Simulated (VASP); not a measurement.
MoN2: relaxation of shape and atoms at fixed volume with PBE+D3(BJ)

MoN2:

```
CELL_PARAMETERS angstrom
1.55067 0.89528 4.04859
-1.55067 0.89528 4.04859
0.00000 -1.79056 4.04859
ATOMIC_POSITIONS crystal
Mo 0.00598 0.00598 0.00598
N 0.23825 0.23825 0.23825
N 0.41577 0.41577 0.41577
```

The cell was built by a generator and isn't the measured one.

The cell isn't the ideal one: a relaxed cell with its volume scaled by 1.06.

- Program: VASP 6.6.1
- Task: relaxation of shape and atoms at fixed volume
- Functional: PBE
- Dispersion: D3(BJ)
- Potentials or basis: VASP PAW PBE potentials, release 64 (Mo_sv, N)
- Cutoff: 520 eV
- k mesh: 6 × 6 × 6
- Occupations: gaussian, width 0.02 eV
- Spin: no spin polarisation
- Further INCAR settings: ALGO = Normal; EDIFF = 1e-07; IBRION = 2; EDIFFG = -0.002; NSW = 80; ISIF = 4

```
Energy gained by relaxing  : 19.4 meV/atom
Ionic steps                : 17
Pressure after relaxing    : -4.4 GPa
Band gap on the k mesh     : none (metal or under the smearing width)
Dispersion energy per atom : -0.282 eV
```

Step by step:
| step | energy change (eV) | largest force (eV/Å) | pressure (GPa) | volume (Å³) |
| --- | --- | --- | --- | --- |
| 1 | 0.0000 | 0.8929 | -14.07 | 33.72 |
| 2 | -0.0456 | 0.3284 | -8.29 | 33.72 |
| 3 | -0.0490 | 0.3484 | -5.65 | 33.72 |
| 4 | -0.0491 | 0.3115 | -6.13 | 33.72 |
| 5 | -0.0535 | 0.0593 | -5.38 | 33.72 |
| 6 | -0.0535 | 0.0800 | -5.31 | 33.72 |
| 7 | -0.0562 | 0.0497 | -4.92 | 33.72 |
| 8 | -0.0580 | 0.0423 | -4.37 | 33.72 |
| 9 | -0.0532 | 0.1228 | -3.37 | 33.72 |
| 10 | -0.0582 | 0.0401 | -4.24 | 33.72 |
| 11 | -0.0582 | 0.0348 | -4.14 | 33.72 |
| 12 | -0.0582 | 0.0368 | -4.17 | 33.72 |
| 13 | -0.0582 | 0.0145 | -4.44 | 33.72 |
| 14 | -0.0582 | 0.0074 | -4.38 | 33.72 |
| 15 | -0.0582 | 0.0074 | -4.38 | 33.72 |
| 16 | -0.0582 | 0.0050 | -4.46 | 33.72 |
| 17 | -0.0582 | 0.0005 | -4.43 | 33.72 |

Final structure:
```
Mo N
1.0
     1.52365    0.87968    4.19344
    -1.52365    0.87968    4.19344
     0.00000   -1.75937    4.19344
Mo N
1 2
Direct
  0.00493 0.00493 0.00493
  0.24321 0.24321 0.24321
  0.41186 0.41186 0.41186
```

Levels at points of the mesh, in eV from the Fermi level:
| k point | band 9 | band 10 | band 11 | band 12 | band 13 | band 14 | band 15 | band 16 |
| --- | --- | --- | --- | --- | --- | --- | --- | --- |
| (0.00, 0.00, 0.00) | -5.78 | -3.12 | -3.12 | 1.43 | 2.15 | 2.83 | 2.83 | 4.52 |
| (0.50, 0.00, 0.00) | -5.07 | -3.84 | -2.45 | 0.02 | 0.35 | 1.60 | 2.29 | 4.77 |
| (0.50, 0.50, 0.00) | -4.60 | -3.30 | -2.85 | -1.27 | 0.46 | 1.71 | 2.03 | 4.24 |
| (0.50, 0.50, 0.50) | -4.78 | -2.83 | -2.83 | -1.44 | 2.10 | 2.64 | 2.64 | 4.45 |

It took 2.1 min on 1 thread of Intel(R) Xeon(R) 6975P-C (Granite Rapids), with other jobs on the host, peak memory 0.22 GiB.

Caveat: the k mesh is coarse (spacing up to 0.40 Å⁻¹), so the values aren't converged; pairwise dispersion overbinds metals, which lowers pressure and volume.
